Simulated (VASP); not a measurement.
Level of theory: PBE GGA with D3 dispersion (zero damping), VASP's PBE PAW potentials (set 64) (plane waves; VASP).

A VASP calculation is set up with these files.

**KPOINTS**
```
Automatic mesh
0
Gamma
7 7 7
0 0 0
```

POSCAR:
```
TlCl
1
    4.0984078669     0.0000000000     0.0000000000
    0.0000000000     4.0984078669     0.0000000000
    0.0000000000     0.0000000000     4.0984078669
Tl Cl
1 1
Direct
  0.0000000000   0.0000000000   0.0000000000
  0.5000000000   0.5000000000   0.5000000000
```

### INCAR
```
! general
SYSTEM   =  TlCl
PREC     =  Accurate
ENCUT    =  520   ! plane-wave cut-off (eV)
LREAL    =  .FALSE.   ! projection in real space or not
LASPH    =  .TRUE.

! electronic loop
EDIFF    =  1E-7
NELM     =  100
ALGO     =  Normal
LMAXMIX  =  4   ! l cut-off of mixed one-centre charges

! smearing
ISMEAR   =  0   ! Gaussian
SIGMA    =  0.05   ! width (eV)

! functional
GGA      =  PE   ! PBE
IVDW     =  11   ! D3, zero damping

! ions
ISIF     =  2   ! forces and stress, cell fixed

! output
LWAVE    =  .FALSE.
LCHARG   =  .FALSE.
```

POTCAR, in this order: Tl_d Cl (PBE.64 set). Program: vasp_std.

What will the output report for the number of irreducible k-points (NKPTS), largest plane-wave count, number of space-group operations, FFT grid (NGX, NGY, NGZ)?

```yaml
number of irreducible k-points (NKPTS): 20
largest_plane_wave_count: 1870
number_of_space_group_operations: 48
FFT grid (NGX, NGY, NGZ): 30 × 30 × 30
```

The compound is TlCl in the CsCl type structure. It was relaxed first, which changed the volume by +22 %.
